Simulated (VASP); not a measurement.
OSZICAR of a VASP run on C (diamond):

### OSZICAR
```
       N       E                     dE             d eps       ncg     rms          rms(c)
DAV:   1    -0.322653108983E+00   -0.32265E+00   -0.50536E+03   928   0.991E+02
DAV:   2    -0.186603671205E+02   -0.18338E+02   -0.16918E+02  1440   0.109E+02
DAV:   3    -0.187705517976E+02   -0.11018E+00   -0.11018E+00   928   0.113E+01
DAV:   4    -0.187706947125E+02   -0.14291E-03   -0.14291E-03  1240   0.445E-01
DAV:   5    -0.187706948033E+02   -0.90831E-07   -0.90831E-07   920   0.742E-03    0.538E+00
DAV:   6    -0.183279144116E+02    0.44278E+00   -0.34012E-01   928   0.463E+00    0.323E+00
DAV:   7    -0.181788548356E+02    0.14906E+00   -0.37788E-01  1064   0.499E+00    0.725E-01
DAV:   8    -0.181801008199E+02   -0.12460E-02   -0.18103E-03   952   0.486E-01    0.455E-02
DAV:   9    -0.181801202749E+02   -0.19455E-04   -0.12961E-04  1304   0.101E-01    0.270E-02
DAV:  10    -0.181801332249E+02   -0.12950E-04   -0.14231E-05   912   0.437E-02    0.588E-03
DAV:  11    -0.181801330808E+02    0.14406E-06   -0.40893E-08  1320   0.219E-03    0.137E-03
DAV:  12    -0.181801330771E+02    0.37157E-08   -0.11626E-08   984   0.134E-03
   1 F= -.18180133E+02 E0= -.18180133E+02  d E =-.181801E+02
```

Task: Which electronic solver shows in the log?

Result: It is blocked Davidson (ALGO = Normal, or the opening steps of other solvers). The INCAR had ALGO = Normal.

Task: Can the final energy be trusted as converged?

Result: The calculation finished and met its thresholds. It stopped with EDIFF = 1E-8, NELM = 100, NSW = 30 and EDIFFG = -0.001 after 1 ionic step (PBE GGA, plane waves, VASP's PBE PAW potentials (set 64)).

The compound is C in the diamond structure. This cell is one point of a volume scan, at 1.02 of the reference volume.
